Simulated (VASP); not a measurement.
A 63-atom supercell of GaAs (zinc blende) holds Si on the As site with a neighbouring Ga vacancy in charge state +0. It is relaxed twice: without spin polarisation (0 μB), and with spin polarisation and the total moment held at 2 μB. Calculation: PBE GGA, VASP's PBE PAW potentials (set 64) (plane waves; VASP). Settings: PREC = Normal, LREAL = Auto, ISYM = 0, EDIFF = 1E-5, 400 eV cut-off, 1×1×1 Γ-centred mesh, Gaussian smearing of 0.050 eV, potentials Ga As Si.

The supercell is sampled at Γ alone, which is coarse: total energies, pressure and levels can be off, energies of defects by several tenths of an eV.

Which spin state lies lower in energy extrapolated to zero smearing, and by how much?

The state with 2 μB lies lower, by 0.03 eV. That does not settle the order: the run without spin polarisation has partly filled levels at the Fermi level, so its energy hangs on the smearing. The free energies at this smearing are nearly equal, -253.541 eV at 0 μB and -253.540 eV at 2 μB. A singlet with unpaired, opposite spins was not tried.

The cell is a supercell with a defect, built from GaAs (zinc blende).
